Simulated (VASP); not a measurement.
# YNb3 (Fm-3m) in VASP: relaxation of cell and atoms with r2SCAN

Aim: the relaxation of cell and atoms of YNb3 with r2SCAN.

All numbers are computed with VASP 6.6.1; they aren't measurements. Logs are shortened: lines on timing, memory, paths and dates and some standing lists are left out, and cuts for length are marked.

## Step 1: The cell of the first run

Symmetry: Fm-3m, No. 225, cubic system. The conventional cell has a = 7.380 Å, b = 7.380 Å, c = 7.380 Å, α = 90.00°, β = 90.00°, γ = 90.00°. Y (site symmetry m-3m) has 14 Nb at 3.20 to 3.69 Å within 4.2 Å. Nb (site symmetry m-3m) has 8 Nb at 3.20 Å and 6 Y at 3.69 Å within 4.2 Å. Nb (site symmetry -43m) has 4 Y at 3.20 Å and 10 Nb at 3.20 to 3.69 Å within 4.2 Å.

## Step 2: Relaxation of cell and atoms, r2SCAN

The input, POSCAR:

```
YNb3
1.0
    0.0000000000      3.6900000000      3.6900000000
    3.6900000000      0.0000000000      3.6900000000
    3.6900000000      3.6900000000      0.0000000000
Y Nb
1 3
Direct
    0.0000000000      0.0000000000      0.0000000000
    0.5000000000      0.5000000000      0.5000000000
    0.2500000000      0.2500000000      0.2500000000
    0.7500000000      0.7500000000      0.7500000000
```

The input, INCAR.step1:

```
ALGO = Normal ; EDIFF = 1E-5
EDIFFG = -0.005 ; ENCUT = 550
GGA = PE ; GGA_COMPAT = F
IBRION = 2 ; ISIF = 3
ISMEAR = -1 ; LASPH = T
LCHARG = F ; LREAL = F
LWAVE = T ; NELM = 120
NELMIN = 4 ; NSW = 100
PREC = Accurate ; SIGMA = 0.05
```

The input, INCAR.step2:

```
ALGO = Normal ; EDIFF = 1E-7
EDIFFG = -0.03 ; ENCUT = 550
GGA_COMPAT = F ; IBRION = 2
ISIF = 3 ; ISMEAR = -1
ISTART = 1 ; LASPH = T
LCHARG = F ; LMIXTAU = T
LREAL = F ; LWAVE = F
METAGGA = R2SCAN ; NELM = 120
NELMIN = 4 ; NSW = 60
PREC = Accurate ; SIGMA = 0.05
```

The input, KPOINTS:

```
k-points
0
Gamma
  5 5 5
```

Potentials or basis: VASP PAW PBE potentials, release 64 (Y_sv, Nb_sv).

Command:

```sh
$ cat potpaw_PBE.64/Y_sv/POTCAR potpaw_PBE.64/Nb_sv/POTCAR > POTCAR
$ cp INCAR.step1 INCAR
$ mpirun -np 1 vasp_std > vasp.out
$ cp INCAR.step2 INCAR
$ mpirun -np 1 vasp_std > vasp.out
```

OUTCAR:

```text
EDIFF = 1E-7
   EDIFFG = -0.03
   ENCUT = 550
   IBRION = 2
   ISIF = 3
   ISMEAR = -1
   ISTART = 1
   LASPH = T
   LREAL = F
   METAGGA = R2SCAN
   NELM = 120
   NELMIN = 4
   NSW = 60
   PREC = Accurate

 ion  position               nearest neighbor table
   1  0.000  0.000  0.000-   3 3.20   4 3.20   4 3.20   4 3.20   4 3.20   3 3.20   3 3.20   3 3.20
                             2 3.69   2 3.69   2 3.69   2 3.69   2 3.69   2 3.69
   2  0.500  0.500  0.500-   1 3.69   1 3.69   1 3.69   1 3.69   1 3.69   1 3.69
   3  0.250  0.250  0.250-   1 3.20   1 3.20   1 3.20   1 3.20
   4  0.750  0.750  0.750-   1 3.20   1 3.20   1 3.20   1 3.20

  LATTYP: Found a face centered cubic cell.
 ALAT       =     7.3800000000

  Lattice vectors:

 A1 = (   0.0000000000,   3.6900000000,   3.6900000000)
 A2 = (   3.6900000000,   0.0000000000,   3.6900000000)
 A3 = (   3.6900000000,   3.6900000000,   0.0000000000)

Analysis of symmetry for initial positions (statically):
=====================================================================
 Subroutine PRICEL returns:
 Original cell was already a primitive cell.

 Routine SETGRP: Setting up the symmetry group for a
 face centered cubic supercell.

 Subroutine GETGRP returns: Found 48 space group operations
 (whereof 48 operations were pure point group operations)
 out of a pool of 48 trial point group operations.

The static configuration has the point symmetry O_h .

Analysis of symmetry for dynamics (positions and initial velocities):
=====================================================================
 Subroutine PRICEL returns:
 Original cell was already a primitive cell.

 Routine SETGRP: Setting up the symmetry group for a
 face centered cubic supercell.

 Subroutine GETGRP returns: Found 48 space group operations
 (whereof 48 operations were pure point group operations)
 out of a pool of 48 trial point group operations.

The dynamic configuration has the point symmetry O_h .

 Subroutine INISYM returns: Found 48 space group operations
 (whereof 48 operations are pure point group operations),
 and found     1 'primitive' translations

----------------------------------------------------------------------------------------

                                     Primitive cell

  volume of cell :     100.4868

  direct lattice vectors                    reciprocal lattice vectors
     0.000000000  3.690000000  3.690000000    -0.135501355  0.135501355  0.135501355
     3.690000000  0.000000000  3.690000000     0.135501355 -0.135501355  0.135501355
     3.690000000  3.690000000  0.000000000     0.135501355  0.135501355 -0.135501355

  length of vectors
     5.218448045  5.218448045  5.218448045     0.234695231  0.234695231  0.234695231

  position of ions in fractional coordinates (direct lattice)
     0.000000000  0.000000000  0.000000000
     0.500000000  0.500000000  0.500000000
     0.250000000  0.250000000  0.250000000
     0.750000000  0.750000000  0.750000000

  ion indices of the primitive-cell ions
   primitive index   ion index
                 1           1
                 2           2
                 3           3
                 4           4

----------------------------------------------------------------------------------------

 KPOINTS: k-points

Automatic generation of k-mesh.
 Grid dimensions read from file:
 generate k-points for:    5    5    5

 Generating k-lattice:

  Cartesian coordinates                     Fractional coordinates (reciprocal lattice)
    -0.027100271  0.027100271  0.027100271     0.200000000  0.000000000  0.000000000
     0.027100271 -0.027100271  0.027100271     0.000000000  0.200000000  0.000000000
     0.027100271  0.027100271 -0.027100271     0.000000000  0.000000000  0.200000000

  Length of vectors
     0.046939046  0.046939046  0.046939046

  Shift w.r.t. Gamma in fractional coordinates (k-lattice)
     0.000000000  0.000000000  0.000000000

 Subroutine IBZKPT returns following result:
 ===========================================

 Found     10 irreducible k-points:

 Following reciprocal coordinates:
            Coordinates               Weight
  0.000000  0.000000  0.000000      1.000000
  0.200000  0.000000  0.000000      8.000000
  0.400000  0.000000  0.000000      8.000000
  0.200000  0.200000  0.000000      6.000000
  0.400000  0.200000  0.000000     24.000000
 -0.400000  0.200000  0.000000     24.000000
 -0.200000  0.200000  0.000000     12.000000
  0.400000  0.400000  0.000000      6.000000
 -0.400000  0.400000  0.000000     12.000000
 -0.400000  0.400000  0.200000     24.000000
   k-points           NKPTS =     10   k-points in BZ     NKDIM =     10   number of bands    NBANDS=     30
   number of dos      NEDOS =    301   number of ions     NIONS =      4
   total plane-waves  NPLWV =  64000
   dimension x,y,z NGX =    40 NGY =   40 NGZ =   40
   dimension x,y,z NGXF=    80 NGYF=   80 NGZF=   80
   ions per type =               1   3
   NGX,Y,Z   is equivalent  to a cutoff of  12.74, 12.74, 12.74 a.u.
   NGXF,Y,Z  is equivalent  to a cutoff of  25.49, 25.49, 25.49 a.u.
 SYSTEM =  unknown system
   PREC   = accura    normal or accurate (medium, high low for compatibility)
   ISTART =      1    job   : 0-new  1-cont  2-samecut
   ICHARG =      0    charge: 1-file 2-atom 10-const
   ISPIN  =      1    spin polarized calculation?
   LNONCOLLINEAR =      F non collinear calculations
   LSORBIT =      F    spin-orbit coupling
   LASPH  =      T    aspherical Exc in radial PAW
   ENCUT  =  550.0 eV  40.42 Ry    6.36 a.u.   9.98  9.98  9.98*2*pi/ulx,y,z
   NELM   =    120;   NELMIN=  4; NELMDL=  0     # of ELM steps
   EDIFF  = 0.1E-06   stopping-criterion for ELM
   LREAL  =      F    real-space projection
   EDIFFG = -.3E-01   stopping-criterion for IOM
   NSW    =     60    number of steps for IOM
   IBRION =      2    ionic relax: 0-MD 1-quasi-New 2-CG
   NFREE  =      1    steps in history (QN), initial steepest desc. (CG)
   ISIF   =      3    stress and relaxation
   ISYM   =      2    0-nonsym 1-usesym 2-fastsym
   POTIM  = 0.5000    time-step for ionic-motion
   TEBEG  =    0.0;   TEEND  =   0.0 temperature during run
   PSTRESS=    0.0 pullay stress
   NELECT =      50.0000    total number of electrons
   NUPDOWN=      -1.0000    fix difference up-down
   EMIN   =  10.00;   EMAX   =-10.00  energy-range for DOS
   EFERMI =   0.00;   METHOD = LEGACY
   ISMEAR =    -1;   SIGMA  =   0.05  broadening in eV -4-tet -1-fermi 0-gaus
   EFERMI_NEDOS =   21; number of points for ismear=-14 and -15
   IALGO  =     38    algorithm
   IMIX   =      4    mixing-type and parameters
     AMIX     =   0.40;   BMIX     =  1.00
     AMIX_MAG =   1.60;   BMIX_MAG =  1.00
  volume/ion in A,a.u.               =      25.12       169.53
  Fermi-wavevector in a.u.,A,eV,Ry     =   1.297264  2.451474 22.897172  1.682895
  Thomas-Fermi vector in A             =   2.428668
   LORBIT       =      0    0 simple, 1 ext, 2 COOP (PROOUT), +10 PAW based schemes
   METAGGA = R2SCAN    functional components
   LHFCALC =     F    Hartree Fock is set to
   AEXX    =    0.0000 exact exchange contribution
   IVDW    =     0    specifies the selected vdW correction
   LEPSILON=     F    determine dielectric tensor
   LRPA    =     F    only Hartree local field effects (RPA)
 conjugate gradient relaxation of ions
 non-spin polarized calculation
  energy-cutoff  :      550.00
  volume of cell :      100.49
 maximum number of plane-waves:      2947
   NGX = 19   NGY = 19   NGZ = 19

--------------------------------------- Ionic step        1  -------------------------------------------

 number of electron      50.0000003 magnetization

 Free energy of the ion-electron system (eV)
  ---------------------------------------------------
  ext. energy  EPLUGINS =         0.00000000
  ---------------------------------------------------
  free energy    TOTEN  =       -92.09143775 eV

  energy without entropy =      -92.03090347  energy(sigma->0) =      -92.06117061

------------------------ aborting loop because EDIFF is reached ----------------------------------------

  FORCE on cell =-STRESS in cart. coord.  units (eV):
  Direction    XX          YY          ZZ          XY          YZ          ZX
  --------------------------------------------------------------------------------------
  -------------------------------------------------------------------------------------
  Total      -10.9558945    -10.9558945    -10.9558945     -0.0000000     -0.0000000     -0.0000000
  in kB     -174.6824717   -174.6824717   -174.6824717     -0.0000000     -0.0000000     -0.0000000
  external PRESSURE =    -174.6824717 kB  Pullay stress =       0.0000000 kB

 VOLUME and BASIS-vectors are now :
 -----------------------------------------------------------------------------
  energy-cutoff  :      550.00
  volume of cell :      100.49
      direct lattice vectors                 reciprocal lattice vectors
     0.000000000  3.690000000  3.690000000    -0.135501355  0.135501355  0.135501355
     3.690000000  0.000000000  3.690000000     0.135501355 -0.135501355  0.135501355
     3.690000000  3.690000000  0.000000000     0.135501355  0.135501355 -0.135501355

 POSITION                                       TOTAL-FORCE (eV/Angst)
 -----------------------------------------------------------------------------------
      0.00000      0.00000      0.00000        -0.000000      0.000000      0.000000
      3.69000      3.69000      3.69000        -0.000000      0.000000      0.000000
      1.84500      1.84500      1.84500        -0.000000     -0.000000     -0.000000
      5.53500      5.53500      5.53500         0.000000      0.000000      0.000000
 -----------------------------------------------------------------------------------
    total drift:                               -0.000000      0.000000      0.000000

  FREE ENERGIE OF THE ION-ELECTRON SYSTEM (eV)
  ---------------------------------------------------
  free  energy   TOTEN  =       -92.0914377528 eV

  energy  without entropy=      -92.0309034723  energy(sigma->0) =      -92.06117061

--------------------------------------- Ionic step        2  -------------------------------------------

 number of electron      50.0000001 magnetization

 E-fermi :  11.2779     XC(G=0): -13.9743

 val. band max:       11.2606264907   @ k =  -0.2000   0.2000   0.0000
 cond. band min:      11.3282070999   @ k =  -0.4000   0.4000   0.2000
 fundamental gap:      0.0675806092
 Fermi energy:        11.2778709745

 k-point     1 :       0.0000    0.0000    0.0000
  band No.  band energies     occupation
      1     -44.7393      2.00000
      2     -44.5117      2.00000
      3     -44.1574      2.00000
      4     -31.1324      2.00000
      5     -20.3331      2.00000
      6     -20.3331      2.00000
[... 379 lines left out ...]
 POSITION                                       TOTAL-FORCE (eV/Angst)
 -----------------------------------------------------------------------------------
      0.00000      0.00000      0.00000        -0.000000      0.000000     -0.000000
      3.44330      3.44330      3.44330        -0.000000      0.000000     -0.000000
      1.72165      1.72165      1.72165         0.000000      0.000000      0.000000
      5.16495      5.16495      5.16495        -0.000000     -0.000000      0.000000
 -----------------------------------------------------------------------------------
    total drift:                               -0.000000      0.000000      0.000000

  FREE ENERGIE OF THE ION-ELECTRON SYSTEM (eV)
  ---------------------------------------------------
  free  energy   TOTEN  =       -93.3399829839 eV

  energy  without entropy=      -93.2786837906  energy(sigma->0) =      -93.30933339

--------------------------------------- Ionic step        4  -------------------------------------------

 number of electron      49.9999998 magnetization

 Free energy of the ion-electron system (eV)
  ---------------------------------------------------
  ext. energy  EPLUGINS =         0.00000000
  ---------------------------------------------------
  free energy    TOTEN  =       -93.34231284 eV

  energy without entropy =      -93.28135759  energy(sigma->0) =      -93.31183521

 E-fermi :   8.7346     XC(G=0): -12.7613

 val. band max:        8.6916268900   @ k =  -0.4000   0.4000   0.2000
 cond. band min:       8.7803133484   @ k =   0.2000   0.2000   0.0000
 fundamental gap:      0.0886864584
 Fermi energy:         8.7345872767

 k-point     1 :       0.0000    0.0000    0.0000
  band No.  band energies     occupation
      1     -47.5675      2.00000
      2     -47.4897      2.00000
      3     -47.2464      2.00000
      4     -34.1772      2.00000
      5     -23.0057      2.00000
      6     -23.0057      2.00000
[... 341 lines left out ...]
 POSITION                                       TOTAL-FORCE (eV/Angst)
 -----------------------------------------------------------------------------------
      3.43468     -0.00000      3.43468         0.000000     -0.000000     -0.000000
      3.43468      3.43468      3.43468        -0.000000     -0.000000     -0.000000
      1.71734      1.71734      1.71734        -0.000000     -0.000000     -0.000000
      5.15202      5.15202      5.15202         0.000000      0.000000      0.000000
 -----------------------------------------------------------------------------------
    total drift:                               -0.000000      0.000000      0.000000

  FREE ENERGIE OF THE ION-ELECTRON SYSTEM (eV)
  ---------------------------------------------------
  free  energy   TOTEN  =       -93.3423128389 eV

  energy  without entropy=      -93.2813575863  energy(sigma->0) =      -93.31183521

 reached required accuracy - stopping structural energy minimisation
```

Run time: 15 min. Hardware: 1 thread of Intel Xeon Platinum 8259CL at 2.50GHz (Skylake/Cascade Lake), shared host; peak memory 0.29 GiB.

What came out:

* Free energy: -93.3423 eV
* Relaxed volume: 20.26 Å³/atom
* Relaxed cell: a = 4.857 Å, b = 4.857 Å, c = 4.857 Å, α = 60.00°, β = 60.00°, γ = 60.00°
* Space group after relaxing (to 0.1 Å): Fm-3m (No. 225)
* Energy gained by relaxing: 312.7 meV/atom
* Ionic steps: 4
* Pressure after relaxing: -0.2 GPa
* Band gap on the k mesh: zero (bands 25 and 26 overlap by 1.00 eV)

The path:
| step | energy change (eV) | largest force (eV/Å) | pressure (GPa) | volume (Å³) |
| --- | --- | --- | --- | --- |
| 1 | 0.0000 | 0.0000 | -17.47 | 100.49 |
| 2 | 0.1815 | 0.0000 | 34.90 | 65.68 |
| 3 | -1.2485 | 0.0000 | -1.04 | 81.65 |
| 4 | -1.2509 | 0.0000 | -0.17 | 81.04 |

Final structure:
```
Y Nb
1.0
     0.00000    3.43468    3.43468
     3.43468    0.00000    3.43468
     3.43468    3.43468    0.00000
Y Nb
1 3
Direct
  0.00000 0.00000 0.00000
  0.50000 0.50000 0.50000
  0.25000 0.25000 0.25000
  0.75000 0.75000 0.75000
```

Levels at points of the mesh, in eV from the Fermi level:
| k point | band 21 | band 22 | band 23 | band 24 | band 25 | band 26 | band 27 | band 28 | band 29 | band 30 |
| --- | --- | --- | --- | --- | --- | --- | --- | --- | --- | --- |
| (0.00, 0.00, 0.00) | -0.96 | -0.96 | -0.88 | -0.88 | -0.88 | 0.94 | 0.94 | 0.94 | 3.28 | 3.28 |

Caveat: the volume moved by over 15 % at a fixed basis, so the end points are rough; the PAW data sets were made with another functional, which shifts forces and pressure a little.

The gap in the log of VASP goes by the Fermi energy; the results here count the filled bands.